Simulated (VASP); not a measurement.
Method: LDA (Ceperley-Alder, Perdew-Zunger), VASP's LDA PAW potentials (set 64) (plane waves; VASP).

Input for VASP

**POSCAR**
```
Sc3InN
1
    4.4059420000     0.0000000000     0.0000000000
    0.0000000000     4.4059420000     0.0000000000
    0.0000000000     0.0000000000     4.4059420000
In N Sc
1 1 3
Direct
  0.0000000000   0.0000000000   0.0000000000
  0.5000000000   0.5000000000   0.5000000000
  0.5000000000   0.5000000000   0.0000000000
  0.0000000000   0.5000000000   0.5000000000
  0.5000000000   0.0000000000   0.5000000000
```

### KPOINTS
```
Automatic mesh
0
Gamma
6 6 6
0 0 0
```

INCAR:
```
ALGO=Normal   ! blocked Davidson
PREC=Accurate
IBRION=8
LASPH=.TRUE.   ! aspherical one-centre terms
LEPSILON=.TRUE.
LREAL=.FALSE.   ! projection in real space or not
NELM=100   ! most electronic steps
LWAVE=.FALSE.
ENCUT=400
LMAXMIX=4   ! l cut-off of mixed one-centre charges
SYSTEM=Sc3InN
SIGMA=0.1
LCHARG=.FALSE.
NSW=1   ! most ionic steps
ISMEAR=-1   ! Fermi-Dirac
EDIFF=1E-8   ! SCF stop (eV)
ISIF=2
```

POTCAR, in this order: In_d N Sc_sv (LDA.64 set). Program: vasp_std.

The run wrote:

OUTCAR:
```


 HEAD OF MICROSCOPIC STATIC DIELECTRIC TENSOR (INDEPENDENT PARTICLE, excluding Hartree and local field effects)
 ------------------------------------------------------
          22.784136    -0.000000    -0.000000
          -0.000000    22.784136    -0.000000
           0.000000    -0.000000    22.784136
 ------------------------------------------------------

 MACROSCOPIC STATIC DIELECTRIC TENSOR (including local field effects in DFT)
 ------------------------------------------------------
          22.359554    -0.000000    -0.000000
          -0.000000    22.359554    -0.000000
           0.000000    -0.000000    22.359554
 ------------------------------------------------------

 PIEZOELECTRIC TENSOR (including local field effects)  for field in x, y, z        (e  Angst)
          XX          YY          ZZ          XY          YZ          ZX
  --------------------------------------------------------------------------------
  x     0.00000     0.00000     0.00000     0.00000     0.00000     0.00000
  y     0.00000     0.00000     0.00000     0.00000     0.00000     0.00000
  z     0.00000     0.00000     0.00000     0.00000     0.00000     0.00000

 PIEZOELECTRIC TENSOR (including local field effects)  for field in x, y, z        (C/m^2)
          XX          YY          ZZ          XY          YZ          ZX
  --------------------------------------------------------------------------------
  x     0.00000     0.00000     0.00000     0.00000     0.00000     0.00000
  y     0.00000     0.00000     0.00000     0.00000     0.00000     0.00000
  z     0.00000     0.00000     0.00000     0.00000     0.00000     0.00000

 BORN EFFECTIVE CHARGES (including local field effects) (in |e|, cummulative output)
 ---------------------------------------------------------------------------------
 ion    1
    1    -0.20008    -0.00000     0.00000
    2    -0.00000    -0.20008     0.00000
    3     0.00000    -0.00000    -0.20008
 ion    2
    1    -1.64547     0.00000    -0.00000
    2     0.00000    -1.64547     0.00000
    3     0.00000     0.00000    -1.64547
 ion    3
    1     0.37240     0.00000    -0.00000
    2     0.00000     0.37240     0.00000
    3    -0.00000     0.00000     1.10074
 ion    4
    1     1.10074     0.00000     0.00000
    2    -0.00000     0.37240    -0.00000
    3     0.00000     0.00000     0.37240
 ion    5
    1     0.37240    -0.00000     0.00000
    2     0.00000     1.10074     0.00000
    3     0.00000    -0.00000     0.37240

   1 f  =   14.691540 THz    92.309667 2PiTHz  490.057020 cm-1    60.759299 meV

   2 f  =   14.691540 THz    92.309667 2PiTHz  490.057020 cm-1    60.759299 meV

   3 f  =   14.691540 THz    92.309667 2PiTHz  490.057020 cm-1    60.759299 meV

   4 f  =    8.599938 THz    54.035002 2PiTHz  286.863041 cm-1    35.566468 meV

   5 f  =    8.599938 THz    54.035002 2PiTHz  286.863041 cm-1    35.566468 meV

   6 f  =    8.599938 THz    54.035002 2PiTHz  286.863041 cm-1    35.566468 meV

   7 f  =    6.695014 THz    42.066015 2PiTHz  223.321634 cm-1    27.688341 meV

   8 f  =    6.695014 THz    42.066015 2PiTHz  223.321634 cm-1    27.688341 meV

   9 f  =    6.695014 THz    42.066015 2PiTHz  223.321634 cm-1    27.688341 meV

  10 f  =    4.485932 THz    28.185941 2PiTHz  149.634580 cm-1    18.552315 meV

  11 f  =    4.485932 THz    28.185941 2PiTHz  149.634580 cm-1    18.552315 meV

  12 f  =    4.485932 THz    28.185941 2PiTHz  149.634580 cm-1    18.552315 meV

  13 f/i=    0.021022 THz     0.132084 2PiTHz    0.701213 cm-1     0.086939 meV

  14 f/i=    0.021022 THz     0.132084 2PiTHz    0.701213 cm-1     0.086939 meV

  15 f/i=    0.021022 THz     0.132084 2PiTHz    0.701213 cm-1     0.086939 meV

 MACROSCOPIC STATIC DIELECTRIC TENSOR IONIC CONTRIBUTION
 ------------------------------------------------------
           0.596952     0.000000     0.000000
           0.000000     0.596952    -0.000000
           0.000000    -0.000000     0.596952
 ------------------------------------------------------

 ELASTIC MODULI CONTR FROM IONIC RELAXATION (kBar)
 Direction    XX          YY          ZZ          XY          YZ          ZX
 --------------------------------------------------------------------------------
 XX           0.0000      0.0000      0.0000      0.0000      0.0000      0.0000
 YY           0.0000      0.0000      0.0000      0.0000      0.0000      0.0000
 ZZ           0.0000      0.0000      0.0000      0.0000      0.0000      0.0000
 XY           0.0000      0.0000      0.0000      0.0000      0.0000      0.0000
 YZ           0.0000      0.0000      0.0000      0.0000      0.0000      0.0000
 ZX           0.0000      0.0000      0.0000      0.0000      0.0000      0.0000
 --------------------------------------------------------------------------------

 PIEZOELECTRIC TENSOR IONIC CONTR  for field in x, y, z        (C/m^2)
          XX          YY          ZZ          XY          YZ          ZX
  --------------------------------------------------------------------------------
  x     0.00000     0.00000     0.00000     0.00000     0.00000     0.00000
  y     0.00000     0.00000     0.00000     0.00000     0.00000     0.00000
  z     0.00000     0.00000     0.00000     0.00000     0.00000     0.00000
```
(Selected blocks of OUTCAR.)

At this cut-off the stress carries a Pulay error, which pulls relaxed volumes low. The dielectric response may not be converged in the k-mesh; for small gaps it tends to come out too large.

The structure comes from a measured Sc3InN entry of the Crystallography Open Database, whose conditions weren't checked. The cell was not relaxed at this level. The run is one of a series of settings (EDIFF = 1E-8, IBRION = 8, LEPSILON = .TRUE., NSW = 1 against the base run), some of them coarse on purpose. The electron count is odd and the run is not spin-polarised, which forces a metal.
